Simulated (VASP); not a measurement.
Consider the following.

```
MnSb
1.0
    4.13967     0.00000     0.00000
   -2.06984     3.58506     0.00000
    0.00000     0.00000     5.75169
Mn Sb
2 2
Direct
  0.00000   0.00000   0.00000
  0.00000   0.00000   0.50000
  0.33333   0.66667   0.25000
  0.66667   0.33333   0.75000
```
Starting moments (μB, in the order of the record's atoms Mn Mn Sb Sb): 3.8 3.8 -0.2 -0.2.

All values below come from r2SCAN meta-GGA, VASP's PBE PAW potentials (set 64) (plane waves; VASP 6.6.1). Numerical set-up: 400 eV cut-off, 10×10×6 Γ-centred mesh, tetrahedra with Blöchl corrections, potentials Mn_pv Sb.

The cores are frozen, which limits the accuracy of field gradients.

Q: Give the principal components of the electric field gradient (V/Å²) and the asymmetry η at each nucleus.

A: 
```
atom    Vxx    Vyy    Vzz     η
----  -----  -----  -----  ----
Mn1    14.5   14.5  -29.0  0.00
Mn2    14.5   14.5  -29.0  0.00
Sb3   -22.9  -22.9   45.8  0.00
Sb4   -22.9  -22.9   45.8  0.00
```

The structure was generated: MnSb was put into the NiAs type type (P6_3/mmc), which need not be its known phase. It was relaxed first, which changed the volume by -18 %.
